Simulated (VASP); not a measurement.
# AgF (P6_3/mmc) in VASP: single point with PBEsol

Aim: the single point of AgF with PBEsol.

Everything below comes from runs of VASP 6.6.1. Logs are shortened: lines on timing, memory, paths and dates and some standing lists are left out, and cuts for length are marked.

### 1 The structure

The structure is hexagonal, space group P6_3/mmc (No. 194). The conventional cell has a = 4.117 Å, b = 4.117 Å, c = 4.859 Å, α = 90.00°, β = 90.00°, γ = 120.00°. Around Ag (site symmetry -6m2) lie 5 F at 2.38 to 2.43 Å. Around F (site symmetry -6m2) lie 5 Ag at 2.38 to 2.43 Å.

The cell was built by a generator and needn't be a form met in nature.

### 2 Single point, PBEsol

INCAR

```
SYSTEM = AgF
PREC = Accurate ; ENCUT = 520
EDIFF = 1E-7 ; ISMEAR = -1
SIGMA = 0.02 ; LREAL = .False.
LASPH = .True. ; NELM = 80
ALGO = Normal ; ISIF = 2
LWAVE = .False. ; LCHARG = .True.
GGA = PS ; LELF = .True.
LVHAR = .True. ; NBANDS = 26
```

KPOINTS

```
regular mesh
0
Gamma
  6 6 4
  0 0 0
```

POSCAR

```
AgF
1.0
    4.1171875158      0.0000000000      0.0000000000
   -2.0585937579      3.5655889808      0.0000000000
    0.0000000000      0.0000000000      4.8593432242
Ag F
2 2
Direct
    0.3333333333      0.6666666667      0.2500000000
    0.6666666667      0.3333333333      0.7500000000
    0.6666666667      0.3333333333      0.2500000000
    0.3333333333      0.6666666667      0.7500000000
```

Potentials or basis: VASP PAW PBE potentials, release 64 (Ag, F).

Launch:

```sh
cat potpaw_PBE.64/Ag/POTCAR potpaw_PBE.64/F/POTCAR > POTCAR
mpirun -np 1 vasp_std > vasp.out
```

OUTCAR:

```text
SYSTEM = AgF
   PREC = Accurate
   ENCUT = 520
   EDIFF = 1E-7
   ISMEAR = -1
   LREAL = .False.
   LASPH = .True.
   NELM = 80
   ISIF = 2
   GGA = PS

 ion  position               nearest neighbor table
   1  0.333  0.667  0.250-   3 2.38   3 2.38   3 2.38   4 2.43   4 2.43   2 3.40   2 3.40   2 3.40
                             2 3.40   2 3.40   2 3.40
   2  0.667  0.333  0.750-   4 2.38   4 2.38   4 2.38   3 2.43   3 2.43   1 3.40   1 3.40   1 3.40
                             1 3.40   1 3.40   1 3.40
   3  0.667  0.333  0.250-   1 2.38   1 2.38   1 2.38   2 2.43   2 2.43
   4  0.333  0.667  0.750-   2 2.38   2 2.38   2 2.38   1 2.43   1 2.43

  LATTYP: Found a hexagonal cell.
 ALAT       =     4.1171875158
 C/A-ratio  =     1.1802579323

  Lattice vectors:

 A1 = (   4.1171875158,   0.0000000000,   0.0000000000)
 A2 = (  -2.0585937579,   3.5655889808,   0.0000000000)
 A3 = (   0.0000000000,   0.0000000000,   4.8593432242)

Analysis of symmetry for initial positions (statically):
=====================================================================
 Subroutine PRICEL returns:
 Original cell was already a primitive cell.

 Routine SETGRP: Setting up the symmetry group for a
 hexagonal supercell.

 Subroutine GETGRP returns: Found 24 space group operations
 (whereof 12 operations were pure point group operations)
 out of a pool of 24 trial point group operations.

The static configuration has the point symmetry D_3d.
 The point group associated with its full space group is D_6h.

Analysis of symmetry for dynamics (positions and initial velocities):
=====================================================================
 Subroutine PRICEL returns:
 Original cell was already a primitive cell.

 Routine SETGRP: Setting up the symmetry group for a
 hexagonal supercell.

 Subroutine GETGRP returns: Found 24 space group operations
 (whereof 12 operations were pure point group operations)
 out of a pool of 24 trial point group operations.

The dynamic configuration has the point symmetry D_3d.
 The point group associated with its full space group is D_6h.

 Subroutine INISYM returns: Found 24 space group operations
 (whereof 12 operations are pure point group operations),
 and found     1 'primitive' translations

----------------------------------------------------------------------------------------

                                     Primitive cell

  volume of cell :      71.3361

  direct lattice vectors                    reciprocal lattice vectors
     4.117187516  0.000000000  0.000000000     0.242884250  0.140229287  0.000000000
    -2.058593758  3.565588981  0.000000000     0.000000000  0.280458574  0.000000000
     0.000000000  0.000000000  4.859343224     0.000000000  0.000000000  0.205789127

  length of vectors
     4.117187516  4.117187516  4.859343224     0.280458574  0.280458574  0.205789127

  position of ions in fractional coordinates (direct lattice)
     0.333333333  0.666666667  0.250000000
     0.666666667  0.333333333  0.750000000
     0.666666667  0.333333333  0.250000000
     0.333333333  0.666666667  0.750000000

  ion indices of the primitive-cell ions
   primitive index   ion index
                 1           1
                 2           2
                 3           3
                 4           4

----------------------------------------------------------------------------------------

 KPOINTS: regular mesh

Automatic generation of k-mesh.
 Grid dimensions read from file:
 generate k-points for:    6    6    4

 Generating k-lattice:

  Cartesian coordinates                     Fractional coordinates (reciprocal lattice)
     0.040480708  0.023371548  0.000000000     0.166666667  0.000000000  0.000000000
     0.000000000  0.046743096  0.000000000     0.000000000  0.166666667  0.000000000
     0.000000000  0.000000000  0.051447282     0.000000000  0.000000000  0.250000000

  Length of vectors
     0.046743096  0.046743096  0.051447282

  Shift w.r.t. Gamma in fractional coordinates (k-lattice)
     0.000000000  0.000000000  0.000000000

 Subroutine IBZKPT returns following result:
 ===========================================

 Found     21 irreducible k-points:

 Following reciprocal coordinates:
            Coordinates               Weight
  0.000000  0.000000  0.000000      1.000000
  0.166667  0.000000  0.000000      6.000000
  0.333333 -0.000000  0.000000      6.000000
  0.500000  0.000000  0.000000      3.000000
  0.166667  0.166667  0.000000      6.000000
  0.333333  0.166667  0.000000     12.000000
[... 13 lines left out ...]
  0.333333  0.166667  0.500000     12.000000
  0.333333  0.333333  0.500000      2.000000
   k-points           NKPTS =     21   k-points in BZ     NKDIM =     21   number of bands    NBANDS=     26
   number of dos      NEDOS =    301   number of ions     NIONS =      4
   total plane-waves  NPLWV =  36864
   dimension x,y,z NGX =    32 NGY =   32 NGZ =   36
   dimension x,y,z NGXF=    64 NGYF=   64 NGZF=   72
   ions per type =               2   2
   NGX,Y,Z   is equivalent  to a cutoff of  12.92, 12.92, 12.32 a.u.
   NGXF,Y,Z  is equivalent  to a cutoff of  25.84, 25.84, 24.63 a.u.
 SYSTEM =  AgF
   PREC   = accura    normal or accurate (medium, high low for compatibility)
   ISTART =      0    job   : 0-new  1-cont  2-samecut
   ICHARG =      2    charge: 1-file 2-atom 10-const
   ISPIN  =      1    spin polarized calculation?
   LNONCOLLINEAR =      F non collinear calculations
   LSORBIT =      F    spin-orbit coupling
   LASPH  =      T    aspherical Exc in radial PAW
   ENCUT  =  520.0 eV  38.22 Ry    6.18 a.u.   7.66  7.66  9.04*2*pi/ulx,y,z
   NELM   =     80;   NELMIN=  2; NELMDL= -5     # of ELM steps
   EDIFF  = 0.1E-06   stopping-criterion for ELM
   LREAL  =      F    real-space projection
   EDIFFG = 0.1E-05   stopping-criterion for IOM
   NSW    =      0    number of steps for IOM
   IBRION =     -1    ionic relax: 0-MD 1-quasi-New 2-CG
   NFREE  =      0    steps in history (QN), initial steepest desc. (CG)
   ISIF   =      2    stress and relaxation
   ISYM   =      2    0-nonsym 1-usesym 2-fastsym
   POTIM  = 0.5000    time-step for ionic-motion
   TEBEG  =    0.0;   TEEND  =   0.0 temperature during run
   PSTRESS=    0.0 pullay stress
   NELECT =      36.0000    total number of electrons
   NUPDOWN=      -1.0000    fix difference up-down
   EMIN   =  10.00;   EMAX   =-10.00  energy-range for DOS
   EFERMI =   0.00;   METHOD = LEGACY
   ISMEAR =    -1;   SIGMA  =   0.02  broadening in eV -4-tet -1-fermi 0-gaus
   EFERMI_NEDOS =   21; number of points for ismear=-14 and -15
   IALGO  =     38    algorithm
   IMIX   =      4    mixing-type and parameters
     AMIX     =   0.40;   BMIX     =  1.00
     AMIX_MAG =   1.60;   BMIX_MAG =  1.00
  volume/ion in A,a.u.               =      17.83       120.35
  Fermi-wavevector in a.u.,A,eV,Ry     =   1.303384  2.463039 23.113723  1.698811
  Thomas-Fermi vector in A             =   2.434390
   LORBIT       =      0    0 simple, 1 ext, 2 COOP (PROOUT), +10 PAW based schemes
   GGA     = PS    functional components
   LHFCALC =     F    Hartree Fock is set to
   AEXX    =    0.0000 exact exchange contribution
   IVDW    =     0    specifies the selected vdW correction
   LEPSILON=     F    determine dielectric tensor
   LRPA    =     F    only Hartree local field effects (RPA)
 non-spin polarized calculation
  energy-cutoff  :      520.00
  volume of cell :       71.34
 maximum number of plane-waves:      1962
 NGX is ok and might be reduce to    32
   NGX = 15   NGY = 15   NGZ = 19

 number of electron      35.9999990 magnetization

 Free energy of the ion-electron system (eV)
  ---------------------------------------------------
  ext. energy  EPLUGINS =         0.00000000
  ---------------------------------------------------
  free energy    TOTEN  =       -13.64295584 eV

  energy without entropy =      -13.64190917  energy(sigma->0) =      -13.64243251

 E-fermi :   1.8291     XC(G=0):  -9.6887

 val. band max:        1.7948979786   @ k =   0.3333   0.3333   0.5000
 cond. band min:       2.2223091415   @ k =   0.1667   0.0000   0.0000
 fundamental gap:      0.4274111629
 Fermi energy:         1.8290806541

 k-point     1 :       0.0000    0.0000    0.0000
  band No.  band energies     occupation
      1     -20.3165      2.00000
      2     -20.1660      2.00000
      3      -2.8060      2.00000
      4      -2.8060      2.00000
      5      -2.7273      2.00000
      6      -2.5938      2.00000
[... 18 lines left out ...]
     25      12.8376      0.00000
     26      14.7469      0.00000

 k-point     2 :       0.1667    0.0000    0.0000
  band No.  band energies     occupation
      1     -20.3009      2.00000
      2     -20.1684      2.00000
      3      -2.8154      2.00000
      4      -2.7526      2.00000
      5      -2.6964      2.00000
      6      -2.6373      2.00000
[... 18 lines left out ...]
     25      14.1838      0.00000
     26      16.2575      0.00000

 k-point     3 :       0.3333   -0.0000    0.0000
  band No.  band energies     occupation
      1     -20.2644      2.00000
      2     -20.1781      2.00000
      3      -2.8695      2.00000
      4      -2.6214      2.00000
      5      -2.5969      2.00000
      6      -2.5795      2.00000
[... 18 lines left out ...]
     25      13.7718      0.00000
     26      15.7666      0.00000

 k-point     4 :       0.5000    0.0000    0.0000
  band No.  band energies     occupation
      1     -20.2394      2.00000
      2     -20.1897      2.00000
      3      -2.8874      2.00000
      4      -2.5448      2.00000
      5      -2.5028      2.00000
      6      -2.4875      2.00000
[... 18 lines left out ...]
     25      11.8446      0.00000
     26      16.5970      0.00000
[... 409 lines left out ...]
      1     -20.2049      2.00000
      2     -20.2049      2.00000
      3      -3.2640      2.00000
      4      -3.2640      2.00000
      5      -2.6626      2.00000
      6      -2.6626      2.00000
[... 18 lines left out ...]
     25      14.4170      0.00000
     26      14.4170      0.00000

 k-point    20 :       0.3333    0.1667    0.5000
  band No.  band energies     occupation
      1     -20.1947      2.00000
      2     -20.1947      2.00000
      3      -3.3128      2.00000
      4      -3.3128      2.00000
      5      -2.5892      2.00000
      6      -2.5892      2.00000
[... 18 lines left out ...]
     25      14.9876      0.00000
     26      14.9876      0.00000

 k-point    21 :       0.3333    0.3333    0.5000
  band No.  band energies     occupation
      1     -20.1912      2.00000
      2     -20.1912      2.00000
      3      -3.3065      2.00000
      4      -3.3065      2.00000
      5      -2.5363      2.00000
      6      -2.5363      2.00000
[... 18 lines left out ...]
     25      16.3364      0.00000
     26      16.3364      0.00000

------------------------ aborting loop because EDIFF is reached ----------------------------------------

  FORCE on cell =-STRESS in cart. coord.  units (eV):
  Direction    XX          YY          ZZ          XY          YZ          ZX
  --------------------------------------------------------------------------------------
  -------------------------------------------------------------------------------------
  Total       -0.4571869     -0.4571869     -0.5729434      0.0000000      0.0000000      0.0000000
  in kB      -10.2682133    -10.2682133    -12.8680514      0.0000000      0.0000000      0.0000000
  external PRESSURE =     -11.1348260 kB  Pullay stress =       0.0000000 kB

 VOLUME and BASIS-vectors are now :
 -----------------------------------------------------------------------------
  energy-cutoff  :      520.00
  volume of cell :       71.34
      direct lattice vectors                 reciprocal lattice vectors
     4.117187516  0.000000000  0.000000000     0.242884250  0.140229287  0.000000000
    -2.058593758  3.565588981  0.000000000     0.000000000  0.280458574  0.000000000
     0.000000000  0.000000000  4.859343224     0.000000000  0.000000000  0.205789127

 POSITION                                       TOTAL-FORCE (eV/Angst)
 -----------------------------------------------------------------------------------
     -0.00000      2.37706      1.21484        -0.000000      0.000000      0.000000
      2.05859      1.18853      3.64451         0.000000     -0.000000      0.000000
      2.05859      1.18853      1.21484         0.000000     -0.000000      0.000000
     -0.00000      2.37706      3.64451        -0.000000      0.000000      0.000000
 -----------------------------------------------------------------------------------
    total drift:                                0.000000     -0.000000      0.000000

  FREE ENERGIE OF THE ION-ELECTRON SYSTEM (eV)
  ---------------------------------------------------
  free  energy   TOTEN  =       -13.6429558442 eV

  energy  without entropy=      -13.6419091695  energy(sigma->0) =      -13.64243251
```

Wall time 34 s (1 thread of AMD EPYC 7R43 (Zen 3), shared host); peak memory 0.16 GiB.

What came out:

* Free energy: -13.6430 eV
* Pressure: -1.1 GPa
* Band gap on the k mesh: none (metal or under the smearing width)

Stress tensor (GPa, compression positive):
```
-1.03  0.00  0.00
 0.00 -1.03  0.00
 0.00  0.00 -1.29
```

Caveat: the PAW data sets were made with another functional, which shifts forces and pressure a little.
